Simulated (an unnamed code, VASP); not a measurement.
# ZrSe2 (1T-ZrSe2 monolayer) in two plane-wave programs, part 2 of 2

Aim: how closely do two programs agree when they are given the same cell, functional and k mesh?

VASP 6.6.1 and the unnamed code.

So far: The starting structure; the unnamed code: band structure, PBE with D3(BJ), spin-orbit coupling; VASP: band structure, PBE with D3(BJ), spin-orbit coupling.

**3. VASP: band structure, PBE with D3(BJ), spin-orbit coupling (continued)**

Level of this step: PBE with D3(BJ), spin-orbit coupling; plane waves and PAW (Zr_sv, Se) (VASP).

Numbers of over 12 decimals in the logs are rounded to 6 here.

From OUTCAR (step 3):

```text
ion  position               nearest neighbor table
   1  0.000  0.000  0.500-   2 2.69   3 2.69   2 2.69   3 2.69   3 2.69   2 2.69
   2  0.333  0.667  0.427-   1 2.69   1 2.69   1 2.69
   3  0.667  0.333  0.573-   1 2.69   1 2.69   1 2.69

  LATTYP: Found a hexagonal cell.
 ALAT       =     3.7511859214
 C/A-ratio  =     5.8648119451

 Subroutine GETGRP returns: Found 12 space group operations
 (whereof 12 operations were pure point group operations)

The static configuration has the point symmetry D_3d.

 Found     12 irreducible k-points:

   k-points           NKPTS =     12   k-points in BZ     NKDIM =     12   number of bands    NBANDS=     36

   dimension x,y,z NGX =    18 NGY =   18 NGZ =  108
   dimension x,y,z NGXF=    36 NGYF=   36 NGZF=  216

   ENCUT  =  350.0 eV  25.72 Ry    5.07 a.u.   5.72  5.72 33.56*2*pi/ulx,y,z

   NELECT =      24.0000    total number of electrons

 k-points in reciprocal lattice and weights: Automatic mesh
   0.00000000  0.00000000  0.00000000       0.012
   0.11111111  0.00000000  0.00000000       0.074
   0.22222222  0.00000000  0.00000000       0.074
   0.33333333  0.00000000  0.00000000       0.074
   0.44444444  0.00000000  0.00000000       0.074
   0.11111111  0.11111111  0.00000000       0.074
   0.22222222  0.11111111  0.00000000       0.148
   0.33333333  0.11111111  0.00000000       0.148
   0.44444444  0.11111111  0.00000000       0.074
   0.22222222  0.22222222  0.00000000       0.074
   0.33333333  0.22222222  0.00000000       0.148
   0.33333333  0.33333333  0.00000000       0.025

 dipolmoment           0.000000      0.000000     -0.000000 electrons x Angstroem

 average (electrostatic) potential at core
       1 -87.1126       2 -60.2957       3 -60.2957

 E-fermi :  -2.4259

 k-point     1 :       0.0000    0.0000    0.0000
  band No.  band energies     occupation
    ...
     20      -3.9962      1.00000
     21      -2.8223      1.00000
     22      -2.8223      1.00000
     23      -2.5364      1.00000
     24      -2.5364      1.00000
     25      -1.6070      0.00000
     26      -1.6070      0.00000
     27      -1.5987      0.00000
     28      -1.5987      0.00000
     29      -1.0851      0.00000
    ...

 k-point     2 :       0.1111    0.0000    0.0000
  band No.  band energies     occupation
    ...
     20      -3.8014      1.00000
     21      -3.5324      1.00000
     22      -3.5324      1.00000
     23      -3.0652      1.00000
     24      -3.0652      1.00000
     25      -1.5584      0.00000
     26      -1.5584      0.00000
     27      -1.1539      0.00000
     28      -1.1539      0.00000
     29      -0.8028      0.00000
    ...

 k-point     3 :       0.2222    0.0000    0.0000
  band No.  band energies     occupation
    ...
     20      -5.0042      1.00000
     21      -3.6682      1.00000
     22      -3.6682      1.00000
     23      -3.4428      1.00000
     24      -3.4428      1.00000
     25      -1.8356      0.00000
     26      -1.8356      0.00000
     27      -0.5849      0.00000
     28      -0.5849      0.00000
     29      -0.3651      0.00000
    ...

 Edisp (eV)   -0.82042

  Total      -0.00479    -0.00479    -0.10925     0.00000    -0.00000     0.00000
  in kB      -0.02861    -0.02861    -0.65292     0.00000    -0.00000     0.00000
  external pressure =       -0.24 kB  Pullay stress =        0.00 kB

  energy-cutoff  :      350.00
  volume of cell :      268.10
      direct lattice vectors                 reciprocal lattice vectors
     3.751185921  0.000000000  0.000000000     0.266582361  0.153911398  0.000000000
    -1.875592961  3.248622302  0.000000000     0.000000000  0.307822796  0.000000000
     0.000000000  0.000000000 22.000000000     0.000000000  0.000000000  0.045454545

 POSITION                                       TOTAL-FORCE (eV/Angst)
 -----------------------------------------------------------------------------------
      0.00000      0.00000     11.00000         0.000000      0.000000      0.000000
     -0.00000      2.16575      9.40294         0.000000     -0.000000     -0.007294
      1.87559      1.08287     12.59706        -0.000000      0.000000      0.007294
 -----------------------------------------------------------------------------------
    total drift:                                0.000000      0.000000      0.000000

  FREE ENERGIE OF THE ION-ELECTRON SYSTEM (eV)
  ---------------------------------------------------
  free  energy   TOTEN  =       -20.5085119663 eV

  energy  without entropy=      -20.5085119657  energy(sigma->0) =      -20.50851197

 vacuum level on the upper side and lower side of the slab         2.682         2.682

 Spin-Orbit-Coupling matrix elements
 Ion:    1  E_soc:     -0.1406603
 Ion:    2  E_soc:     -0.0393787
 Ion:    3  E_soc:     -0.0393787

[... 3 further parts left out ...]
```

**4. Side by side**

Known differences besides the potentials themselves: spin-orbit coupling enters by fully relativistic files in the unnamed code and inside the spheres in VASP; the data sets hold 44 valence electrons in the unnamed code (fully relativistic PAW (standard-fr) files) and 24 in VASP; the cutoff is 420 eV in the unnamed code and 350 eV in VASP (PREC = Normal). Total energies have different zeros and are not compared.

Compared:

| quantity | unnamed code | VASP | difference |
| --- | --- | --- | --- |
| gap over the path points (eV) | 0.206 | 0.204 | +0.002 |

Levels at points of the path, from each program's valence-band top (eV; 8 filled, then empty):

| k (reciprocal lattice) | unnamed code | VASP |
| --- | --- | --- |
| 0.000 0.000 0.000 | -2.60 -2.60 -1.46 -1.46 -0.29 -0.29 0.00 0.00 0.93 0.93 0.94 0.94 1.45 1.45 | -2.60 -2.60 -1.46 -1.46 -0.29 -0.29 0.00 0.00 0.93 0.93 0.94 0.94 1.45 1.45 |
| 0.038 0.000 0.000 | -2.62 -2.62 -1.41 -1.41 -0.40 -0.40 -0.12 -0.12 0.98 0.98 1.01 1.01 1.49 1.49 | -2.62 -2.62 -1.41 -1.41 -0.39 -0.39 -0.12 -0.12 0.97 0.97 1.01 1.01 1.49 1.49 |
| 0.077 0.000 0.000 | -2.62 -2.62 -1.30 -1.30 -0.70 -0.70 -0.34 -0.34 1.01 1.01 1.19 1.19 1.60 1.60 | -2.62 -2.62 -1.30 -1.30 -0.69 -0.69 -0.34 -0.34 1.00 1.00 1.19 1.19 1.60 1.60 |
| 0.154 0.000 0.000 | -2.56 -2.56 -1.68 -1.68 -1.02 -1.02 -0.73 -0.73 0.90 0.90 1.63 1.63 1.91 1.91 | -2.56 -2.56 -1.68 -1.68 -1.02 -1.02 -0.73 -0.73 0.90 0.90 1.62 1.62 1.91 1.91 |
| 0.192 0.000 0.000 | -2.53 -2.53 -2.15 -2.15 -1.06 -1.06 -0.84 -0.84 0.80 0.80 1.82 1.82 2.06 2.06 | -2.53 -2.53 -2.15 -2.15 -1.06 -1.06 -0.84 -0.84 0.79 0.79 1.82 1.82 2.06 2.06 |
| 0.269 0.000 0.000 | -2.92 -2.92 -2.50 -2.50 -1.26 -1.26 -1.03 -1.03 0.56 0.56 2.12 2.12 2.33 2.33 | -2.92 -2.92 -2.50 -2.50 -1.26 -1.26 -1.03 -1.03 0.56 0.56 2.12 2.12 2.33 2.33 |
| 0.308 0.000 0.000 | -3.02 -3.02 -2.51 -2.51 -1.38 -1.38 -1.14 -1.14 0.46 0.46 2.23 2.23 2.46 2.46 | -3.02 -3.02 -2.51 -2.51 -1.38 -1.38 -1.14 -1.14 0.45 0.45 2.23 2.23 2.46 2.46 |
| 0.346 0.000 0.000 | -2.93 -2.93 -2.54 -2.54 -1.53 -1.53 -1.19 -1.19 0.37 0.37 2.32 2.32 2.58 2.58 | -2.93 -2.93 -2.54 -2.54 -1.53 -1.53 -1.19 -1.19 0.37 0.37 2.32 2.32 2.58 2.58 |
| 0.423 0.000 0.000 | -2.81 -2.81 -2.59 -2.59 -1.76 -1.76 -1.20 -1.20 0.25 0.25 2.44 2.44 2.80 2.80 | -2.81 -2.81 -2.59 -2.59 -1.76 -1.76 -1.20 -1.20 0.25 0.25 2.44 2.44 2.80 2.80 |
| 0.462 0.000 0.000 | -2.83 -2.83 -2.61 -2.61 -1.78 -1.78 -1.19 -1.19 0.22 0.22 2.48 2.48 2.87 2.87 | -2.83 -2.83 -2.61 -2.61 -1.78 -1.78 -1.19 -1.19 0.22 0.22 2.48 2.48 2.87 2.87 |

At this near-relaxed geometry the largest component of a force difference is 26 meV/Å. Among the levels compared at these points, filled levels agree within 4 meV and empty ones within 4 meV.

**5. Other set-ups**

Further runs change the set-up of one program: the unnamed code's method, potentials or start, or VASP's data sets, cutoff or form of LDA. The table gives the unnamed code less VASP for each quantity, since a change that brings one quantity closer may part another.

| run | r.m.s. force difference (meV/Å) | gap over the path points (eV) |
| --- | --- | --- |
| as above | 12 | 0.0015 |
| unnamed code's larger PAW set (cutoff 580 eV) | 11 | 0.0016 |
| norm-conserving potentials (cutoff 1170 eV) | 6.7 | -0.0019 |

Wall times of the further runs, in the table's order: the unnamed code 69 s and the unnamed code 2.1 min, on 4 threads of Arm Neoverse V1, shared host.

**6. What came out**

* r.m.s. force difference (band structure, PBE with D3(BJ), spin-orbit coupling): 12 meV/Å

**Reading.** The r.m.s. force difference is 12 meV/Å (band structure, PBE with D3(BJ), spin-orbit coupling), at about the 12 meV/Å picked in this series as the mark of a large difference. Band structure, PBE with D3(BJ), spin-orbit coupling, norm-conserving potentials (cutoff 1170 eV): r.m.s. force difference goes from 12 to 6.7 meV/Å; the difference in gap over the path points goes from 0.0015 to -0.0019 eV. 6 further runs of this series are not shown here. How closely two codes agree says nothing of how well the functional describes the real material.

[Lines on the potential files, build, host, timing and source positions are cut from VASP's logs without a mark.]

[Logs are printed without paths, hosts, clocks, repeated set-up lines and the standing remarks that a program may print on its own settings, such as how far it seeks lower states.]

[Hosts, paths, dates, database ids (printed as entryN), source tags and the programs' standing remarks are cut or masked in the printed files.]
